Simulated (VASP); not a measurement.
OSZICAR of a VASP run on Re (space group Fm-3m):

File OSZICAR:
```
       N       E                     dE             d eps       ncg     rms          rms(c)
DAV:   1    -0.566337441884E+01   -0.56634E+01   -0.25771E+03  1057   0.593E+02
DAV:   2    -0.140243931609E+02   -0.83610E+01   -0.79368E+01   665   0.729E+01
DAV:   3    -0.144097245782E+02   -0.38533E+00   -0.38374E+00  1141   0.237E+01
DAV:   4    -0.144102314594E+02   -0.50688E-03   -0.50510E-03   672   0.585E-01
DAV:   5    -0.144102348600E+02   -0.34007E-05   -0.33997E-05  1281   0.893E-02    0.293E+01
DAV:   6    -0.138080255613E+02    0.60221E+00   -0.70954E-01  1057   0.143E+01    0.120E+01
DAV:   7    -0.136238741729E+02    0.18415E+00   -0.46594E-01  1050   0.111E+01    0.447E-01
DAV:   8    -0.136183858564E+02    0.54883E-02   -0.22452E-03   784   0.390E-01    0.174E-01
DAV:   9    -0.136179114600E+02    0.47440E-03   -0.29158E-04   889   0.127E-01    0.178E-02
DAV:  10    -0.136179139448E+02   -0.24848E-05   -0.10929E-05   924   0.285E-02    0.916E-03
DAV:  11    -0.136179137417E+02    0.20304E-06   -0.25040E-07   462   0.994E-03
   1 F= -.13617914E+02 E0= -.13612699E+02  d E =-.104294E-01
```

### Question
Which electronic solver shows in the log?

### Answer
It is blocked Davidson (ALGO = Normal, or the opening steps of other solvers). The INCAR had ALGO = Normal.

### Question
Can the final energy be trusted as converged?

### Answer
The electronic loop converged: the last energy changes are below EDIFF. That says nothing about convergence with cutoff or k-mesh. The run had EDIFF = 1E-6, NELM = 100 (LDA (Ceperley-Alder, Perdew-Zunger), plane waves, VASP's LDA PAW potentials (set 64)).

The structure comes from a measured Re entry of the Crystallography Open Database, whose conditions weren't checked. It is fcc, whereas rhenium's stable form is hcp. The cell was not relaxed at this level.
